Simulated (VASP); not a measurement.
```
Al2Au
1.0
    0.00000     3.00018     3.00018
    3.00018     0.00000     3.00018
    3.00018     3.00018     0.00000
Al Au
2 1
Cartesian
  1.50009   1.50009   1.50009
  4.50027   4.50027   4.50027
  0.00000   0.00000   0.00000
```

These are MS2 meta-GGA, VASP's PBE PAW potentials (set 64) (plane waves; VASP 6.6.1) values and carry that method's errors. Numerical set-up: 520 eV cut-off, 9×9×9 Γ-centred mesh, first-order Methfessel-Paxton smearing of 0.10 eV, potentials Al Au.

Task: Give the energy at these volumes per atom, relative to the lowest: 16.92, 17.46, 18.00, 18.54, 19.08 Å³.

Result: 26.7, 6.3, 0.0, 5.5, 21.0 meV/atom. A third-order Birch-Murnaghan fit gives B0 = 117 GPa and B0′ = 4.7.

The compound is AuAl2 in the fluorite structure. The cell shown is the equilibrium cell from this fit.
